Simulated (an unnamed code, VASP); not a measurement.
# Cross-check of W5Se (Se/W(100)) between VASP and the unnamed code, part 3 of 3

One calculation is typed for both programs; each brings its own data sets. How far apart do they land? Of the first pair: The structure shown is the start of the unnamed-code relaxation below; VASP solves that cell, so the two are compared at the walk's first step.

VASP 6.6.1 and the unnamed code.

So far. Step 5 (unnamed code: relaxation, PBE): This is the run of step 2 again, met here at its other cell. Step 7 (Side by side): The forces differ by 66 meV/Å r.m.s., which is 12.0 % of the r.m.s. force of 0.552 eV/Å (both taken over all components). Where the cell holds vacuum, a pressure given here is an average over it and none of the material.

## 9. VASP: single point, PBE, relaxed atoms in a fixed cell, pair 3

Level of this step: PBE, no spin polarisation; plane waves and PAW (W, Se) (VASP).

The same cell, functional, mesh and smearing now go to VASP, with its own data sets.

The input, INCAR:

```
SYSTEM = W20Se
PREC = Accurate
ENCUT = 520
EDIFF = 1E-06
NELM = 120
ISMEAR = -1
SIGMA = 0.1
LREAL = .FALSE.
ALGO = Normal
GGA = PE
NBANDS = 84
LASPH = .TRUE.
LORBIT = 11
LWAVE = .FALSE.
LCHARG = .FALSE.
ISIF = 2
LDIPOL = .TRUE.
IDIPOL = 3
DIPOL = 0.5 0.5 0.474
LVHAR = .TRUE.
GGA_COMPAT = .FALSE.
NELMDL = -8
KPAR = 4
```

The input, POSCAR:

```
W20Se
1.0
    6.3200000000      0.0000000000      0.0000000000
    0.0000000000      6.3200000000      0.0000000000
    0.0000000000      0.0000000000     26.0899814035
W Se
20 1
Direct
    0.0000000000      0.0000000000      0.3449600006
    0.2500000000      0.2500000000      0.4055196451
    0.9965832169      0.9965832169      0.4664536524
    0.2500000000      0.2500000000      0.5235446112
    0.0199100368      0.0199100368      0.5855505615
    0.0000000000      0.5000000000      0.3449600006
    0.2500000000      0.7500000000      0.4055196451
    0.9965832169      0.5034167831      0.4664536524
    0.2500000000      0.7500000000      0.5287364280
    0.0199100368      0.4800899632      0.5855505615
    0.5000000000      0.0000000000      0.3449600006
    0.7500000000      0.2500000000      0.4055196451
    0.5034167831      0.9965832169      0.4664536524
    0.7500000000      0.2500000000      0.5287364280
    0.4800899632      0.0199100368      0.5855505615
    0.5000000000      0.5000000000      0.3449600006
    0.7500000000      0.7500000000      0.4055196451
    0.5034167831      0.5034167831      0.4664536524
    0.7500000000      0.7500000000      0.5313474231
    0.4800899632      0.4800899632      0.5855505615
    0.2500000000      0.2500000000      0.6517356518
```

The input, KPOINTS:

```
Automatic mesh
0
Gamma
6 6 1
0 0 0
```

Potentials, in the order of the species: W and Se (PBE family, release 64).

Launch:

```sh
$ mpirun -np 4 vasp_std
```

Numbers of over 12 decimals in the logs are rounded to 6 here.

What it wrote:

```text
[banner, memory and clock lines left out]
running    4 mpi-ranks, on    1 nodes
[...]
|                                                                             |
|               ----> ADVICE to this user running VASP <----                  |
|                                                                             |
|     You have a (more or less) 'large supercell' and for larger cells it     |
|     might be more efficient to use real-space projection operators.         |
|     Therefore, try LREAL= Auto in the INCAR file.                           |
|     Mind: For very accurate calculation, you might also keep the            |
|     reciprocal projection scheme (i.e. LREAL=.FALSE.).                      |
|                                                                             |

 LDA part: xc-table for (Slater+PW92), standard interpolation
 POSCAR, INCAR and KPOINTS ok, starting setup
[...]
entering main loop
       N       E                     dE             d eps       ncg     rms          rms(c)
DAV:   1     0.690386416264E+03    0.69039E+03   -0.44971E+04  1680   0.117E+03
DAV:   2    -0.156357565416E+03   -0.84674E+03   -0.79237E+03  2408   0.245E+02
DAV:   3    -0.258733719088E+03   -0.10238E+03   -0.98206E+02  1984   0.841E+01
DAV:   4    -0.266139574162E+03   -0.74059E+01   -0.71952E+01  2620   0.198E+01
[...]
DAV:  39    -0.247060725767E+03   -0.59271E-05   -0.52388E-07  1376   0.134E-03    0.120E-03
DAV:  40    -0.247060727150E+03   -0.13827E-05   -0.12466E-07  1128   0.917E-04    0.773E-04
DAV:  41    -0.247060727443E+03   -0.29306E-06   -0.45610E-08  1128   0.493E-04
   1 F= -.24706073E+03 E0= -.24674872E+03  d E =-.624010E+00
```

From OUTCAR (step 9):

```text
  Total      -24.2883510    -24.2883510    -14.2704232      0.0000000      0.0000000      0.0000000
  in kB      -37.3422676    -37.3422676    -21.9401457      0.0000000      0.0000000      0.0000000
  external PRESSURE =     -32.2082270 kB  Pullay stress =       0.0000000 kB

 POSITION                                       TOTAL-FORCE (eV/Angst)
 -----------------------------------------------------------------------------------
      0.00000      0.00000      9.00000         0.064598      0.064598      1.540507
      1.58000      1.58000     10.58000         0.000000     -0.000000     -1.463691
      6.29841      6.29841     12.16977        -0.004629     -0.004629     -0.012711
      1.58000      1.58000     13.65927         0.000000     -0.000000      0.193336
      0.12583      0.12583     15.27700         0.068298      0.068298     -0.261914
      0.00000      3.16000      9.00000         0.064598     -0.064598      1.540507
      1.58000      4.74000     10.58000         0.000000     -0.000000     -1.328883
      6.29841      3.18159     12.16977        -0.004629      0.004629     -0.012711
      1.58000      4.74000     13.79472         0.000000     -0.000000      0.077285
      0.12583      3.03417     15.27700         0.068298     -0.068298     -0.261914
      3.16000      0.00000      9.00000        -0.064598      0.064598      1.540507
      4.74000      1.58000     10.58000         0.000000     -0.000000     -1.328883
      3.18159      6.29841     12.16977         0.004629     -0.004629     -0.012711
      4.74000      1.58000     13.79472         0.000000     -0.000000      0.077285
[...]
-----------------------------------------------------------------------------------
    total drift:                                0.000000      0.000000     -0.000424

  FREE ENERGIE OF THE ION-ELECTRON SYSTEM (eV)
  ---------------------------------------------------
  free  energy   TOTEN  =      -247.0607274427 eV

  energy  without entropy=     -246.4367171686  energy(sigma->0) =     -246.74872231

[... 3 further parts left out ...]
[key lines of the parts left out:]
E-fermi :  -0.4267
```

## 10. Differences

What differs besides the data sets and the points named for the pairs above, as far as they apply: the data sets hold 296 valence electrons in the unnamed code (on its default PAW (the set named soft_2) files) and 126 in VASP. Total energies have different zeros and are not compared.

Compared:

```
                                   quantity  unnamed  VASP  difference
 work function, lower of the two faces (eV)    4.23  4.25       -0.02
work function, higher of the two faces (eV)    4.51  4.52       -0.01
```

Forces on 10 of the 21 atoms, those with the largest forces and the largest differences (eV/Å; atoms numbered as in POSCAR):

```
atom        unnamed x, y, z           VASP x, y, z
  W1    0.063, 0.063, 1.308    0.065, 0.065, 1.541
  W2   0.000, 0.000, -1.422   0.000, 0.000, -1.464
  W5   0.001, 0.001, -0.002   0.068, 0.068, -0.262
  W6   0.063, -0.063, 1.308   0.065, -0.065, 1.541
  W7   0.000, 0.000, -1.305   0.000, 0.000, -1.329
 W10  0.001, -0.001, -0.002  0.068, -0.068, -0.262
 W11   -0.063, 0.063, 1.308   -0.065, 0.065, 1.541
 W12   0.000, 0.000, -1.305   0.000, 0.000, -1.329
 W15  -0.001, 0.001, -0.002  -0.068, 0.068, -0.262
 W16  -0.063, -0.063, 1.308  -0.065, -0.065, 1.541
```

The forces differ by 96 meV/Å r.m.s., which is 18.5 % of the r.m.s. force of 0.519 eV/Å (both taken over all components). Where the cell holds vacuum, a pressure given here is an average over it and none of the material.

## 11. Outcome

```
r.m.s. force difference (single point, PBE, start cell, pair 1)                    : 9.1 % of the r.m.s. force
r.m.s. force difference (single point, PBE, relaxed atoms in a fixed cell, pair 2) : 12 % of the r.m.s. force
r.m.s. force difference (single point, PBE, relaxed atoms in a fixed cell, pair 3) : 18 % of the r.m.s. force
```

In words: The r.m.s. force difference is 18 % of the r.m.s. force (single point, PBE, relaxed atoms in a fixed cell, pair 3), beyond the 3 % picked in this series as the mark of a large difference. The data sets hold unlike numbers of valence electrons (86 in the unnamed code and 36 in VASP and 296 in the unnamed code and 126 in VASP), so part of the differences may come from the potentials. What causes the difference of the single point, PBE, start cell, pair 1 pair stays open here. What causes the difference of the single point, PBE, relaxed atoms in a fixed cell, pair 2 pair stays open here. What causes the difference of the single point, PBE, relaxed atoms in a fixed cell, pair 3 pair stays open here. VASP runs on this material, other cells and data sets included, that failed, so that no pair exists: single point, PBE (crashed) and single point, PBE (not converged). 1 further pair of this series is not shown here. How closely two codes agree says nothing of how well the functional describes the real material.

[Lines on the potential files, build, host, timing and source positions are cut from VASP's logs without a mark.]

[Logs are printed without paths, hosts, clocks, repeated set-up lines and the standing remarks that a program may print on its own settings, such as how far it seeks lower states.]

[Hosts, paths, dates, database ids (printed as entryN), source tags and the programs' standing remarks are cut or masked in the printed files.]

[VASP runs that did not converge can be left out without a line of their own.]
